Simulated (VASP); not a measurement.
OSZICAR of a VASP run on SiC (relaxed from the zinc blende structure, space group F-43m):

### OSZICAR
```
       N       E                     dE             d eps       ncg     rms          rms(c)
DAV:   1     0.507628446016E+01    0.50763E+01   -0.47840E+03   944   0.997E+02
DAV:   2    -0.174993210273E+02   -0.22576E+02   -0.21489E+02  1304   0.119E+02
DAV:   3    -0.178210575373E+02   -0.32174E+00   -0.32174E+00  1104   0.167E+01
DAV:   4    -0.178217152000E+02   -0.65766E-03   -0.65766E-03  1400   0.824E-01
DAV:   5    -0.178217155519E+02   -0.35187E-06   -0.35187E-06  1096   0.128E-02    0.106E+01
DAV:   6    -0.156920979470E+02    0.21296E+01   -0.75608E+00   968   0.165E+01    0.482E+00
DAV:   7    -0.155654650889E+02    0.12663E+00   -0.58327E-01  1384   0.519E+00    0.207E+00
DAV:   8    -0.155505530081E+02    0.14912E-01   -0.21795E-02   944   0.131E+00    0.149E-01
DAV:   9    -0.155505618326E+02   -0.88245E-05   -0.54937E-04  1440   0.209E-01    0.104E-01
DAV:  10    -0.155505895879E+02   -0.27755E-04   -0.55146E-05  1088   0.648E-02    0.216E-02
DAV:  11    -0.155505897398E+02   -0.15192E-06   -0.45421E-06  1224   0.150E-02
   1 F= -.10558002E+02 E0= -.10558002E+02  d E =-.105580E+02
```

### Question
Which electronic solver shows in the log?

### Answer
It is blocked Davidson (ALGO = Normal, or the opening steps of other solvers). The INCAR had ALGO = Normal.

### Question
Can the final energy be trusted as converged?

### Answer
The run converged. It stopped with EDIFF = 1E-6, NELM = 100, NSW = 40 and EDIFFG = -0.02 after 1 ionic step (PBEsol GGA, plane waves, VASP's PBE PAW potentials (set 64)).

The structure was generated: SiC was put into the zinc blende type (F-43m), the known polytype 3C-SiC. This run holds it under an external pressure of 45 GPa (PSTRESS = 450), so F on the last line of the log is the enthalpy E + PV (-10.558 eV per cell), while the energy itself is that of the last DAV line (-15.551 eV).
